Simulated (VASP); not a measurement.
Calculation: PBE GGA with spin-orbit coupling, VASP's PBE PAW potentials (set 64) (plane waves; VASP).

VASP input:

**KPOINTS_OPT**
```
k-points along high-symmetry lines
8
Line-mode
Reciprocal
  0.000000   0.000000   0.000000 ! GAMMA
 -0.500000  -0.500000   0.000000 ! X

 -0.500000  -0.500000   0.000000 ! X
 -0.375000  -0.375000   0.250000 ! U

 -0.375000  -0.000000   0.375000 ! K
  0.000000   0.000000   0.000000 ! GAMMA

  0.000000   0.000000   0.000000 ! GAMMA
 -0.000000  -0.000000   0.500000 ! L

 -0.000000  -0.000000   0.500000 ! L
 -0.500000  -0.250000   0.250000 ! W

 -0.500000  -0.250000   0.250000 ! W
 -0.500000  -0.500000   0.000000 ! X
```

POSCAR:
```
InAs
1
    0.0000000000     3.0929167400     3.0929167400
    3.0929167400     0.0000000000     3.0929167400
    3.0929167400     3.0929167400     0.0000000000
In As
1 1
Direct
  0.0000000000   0.0000000000   0.0000000000
  0.2500000000   0.2500000000   0.2500000000
```

### INCAR
```
SYSTEM=InAs
PREC=Accurate; ENCUT=400; LREAL=.FALSE.
LASPH=.TRUE.
EDIFF=1E-6; NELM=100; ALGO=Normal
LMAXMIX=4
ISMEAR=0; SIGMA=0.05
GGA=PE; GGA_COMPAT=.FALSE.
MAGMOM=0 0 0 0 0 0
LSORBIT=.TRUE.
LWAVE=.FALSE.; LCHARG=.FALSE.
```

### KPOINTS
```
Automatic mesh
0
Gamma
9 9 9
0 0 0
```

POTCAR, in this order: In_d As (PBE.64 set). Program: vasp_ncl.

What VASP printed:

OSZICAR:
```
       N       E                     dE             d eps       ncg     rms          rms(c)
DAV:   1     0.137965744680E+03    0.13797E+03   -0.70223E+03  2860   0.125E+03
DAV:   2     0.556931274641E+01   -0.13240E+03   -0.12832E+03  2944   0.329E+02
DAV:   3    -0.749610913945E+01   -0.13065E+02   -0.12920E+02  3664   0.123E+02
DAV:   4    -0.799539967164E+01   -0.49929E+00   -0.49775E+00  3394   0.261E+01
DAV:   5    -0.802109869442E+01   -0.25699E-01   -0.25696E-01  4504   0.515E+00    0.414E+00
DAV:   6    -0.778085869537E+01    0.24024E+00   -0.38499E-01  3938   0.120E+01    0.225E+00
DAV:   7    -0.776544523588E+01    0.15413E-01   -0.17777E-01  4294   0.343E+00    0.815E-01
DAV:   8    -0.776562629736E+01   -0.18106E-03   -0.11867E-02  3876   0.164E+00    0.535E-01
DAV:   9    -0.776648423308E+01   -0.85794E-03   -0.19444E-03  3566   0.356E-01    0.134E-01
DAV:  10    -0.776666933670E+01   -0.18510E-03   -0.82857E-04  3946   0.578E-01    0.767E-02
DAV:  11    -0.776678034199E+01   -0.11101E-03   -0.24978E-04  2998   0.215E-01    0.967E-03
DAV:  12    -0.776678506335E+01   -0.47214E-05   -0.18855E-05  3522   0.358E-02    0.921E-03
DAV:  13    -0.776678520363E+01   -0.14028E-06   -0.22189E-06  3132   0.111E-02
   1 F= -.77667852E+01 E0= -.77667464E+01  d E =-.775698E-04  mag=    -0.0000    -0.0000    -0.0000
       N       E                     dE             ncg
```

**OUTCAR**
```
------------------------ aborting loop because EDIFF is reached ----------------------------------------
  FORCE on cell =-STRESS in cart. coord.  units (eV):
  Direction    XX          YY          ZZ          XY          YZ          ZX
  --------------------------------------------------------------------------------------
  Total        0.0031991      0.0031991      0.0031991      0.0000000      0.0000000     -0.0000000
  in kB        0.0866181      0.0866181      0.0866181      0.0000000      0.0000000     -0.0000000
  external PRESSURE =       0.0866181 kB  Pullay stress =       0.0000000 kB
  volume of cell :       59.17
      direct lattice vectors                 reciprocal lattice vectors
     0.000000000  3.092916740  3.092916740    -0.161659702  0.161659702  0.161659702
     3.092916740  0.000000000  3.092916740     0.161659702 -0.161659702  0.161659702
     3.092916740  3.092916740  0.000000000     0.161659702  0.161659702 -0.161659702
  FREE ENERGIE OF THE ION-ELECTRON SYSTEM (eV)
  ---------------------------------------------------
  free  energy   TOTEN  =        -7.7667852036 eV

  energy  without entropy=       -7.7667076338  energy(sigma->0) =       -7.76674642

 Ion:    1  E_soc:     -0.0710928

 Ion:    2  E_soc:     -0.0268227
```
(Selected blocks of OUTCAR.)

File OUTCAR:
```
 val. band max:        3.9529282881   @ k =   0.0000   0.0000   0.0000

 cond. band min:       4.6672323031   @ k =   0.1111   0.0000   0.0000


 Fermi energy:         3.9529481026

 k-point     1 :       0.0000    0.0000    0.0000
  band No.  band energies     occupation
      1     -10.8918      1.00000
      2     -10.8918      1.00000
      3     -10.8918      1.00000
      4     -10.8918      1.00000
      5     -10.0878      1.00000
      6     -10.0878      1.00000
      7     -10.0198      1.00000
      8     -10.0198      1.00000
      9     -10.0198      1.00000
     10     -10.0198      1.00000
     11      -7.5987      1.00000
     12      -7.5987      1.00000
     13       3.3047      1.00000
     14       3.3047      1.00000
     15       3.6194      1.00000
     16       3.6194      1.00000
     17       3.9529      0.50023
     18       3.9529      0.50023
     19       3.9529      0.50022
     20       3.9529      0.50022
     21       7.4175      0.00000
     22       7.4175      0.00000
     23       7.8608      0.00000
     24       7.8608      0.00000
     25       7.8608      0.00000
     26       7.8608      0.00000

 k-point     2 :       0.1111    0.0000    0.0000
  band No.  band energies     occupation
      1     -10.8937      1.00000
      2     -10.8937      1.00000
      3     -10.8933      1.00000
      4     -10.8887      1.00000
      5     -10.0898      1.00000
      6     -10.0898      1.00000
      7     -10.0245      1.00000
      8     -10.0245      1.00000
      9     -10.0197      1.00000
     10     -10.0139      1.00000
     11      -7.4855      1.00000
     12      -7.4855      1.00000
     13       2.0880      1.00000
     14       2.0880      1.00000
     15       3.5847      1.00000
     16       3.5847      1.00000
     17       3.8118      0.99997
     18       3.8194      0.99992
     19       4.6672      0.00000
     20       4.6672      0.00000
     21       7.6195      0.00000
     22       7.6195      0.00000
...
```

The compound is InAs in the zinc blende structure. It was relaxed first, which changed the volume by +6 %. At this level InAs has no gap, though the real crystal is a semiconductor: the fourfold level at Γ (bands 17 to 20) lies at the Fermi energy and is half filled. The printed band edges don't give a gap, since the "cond. band min" is only the lowest empty level at the other points of the 9×9×9 mesh.
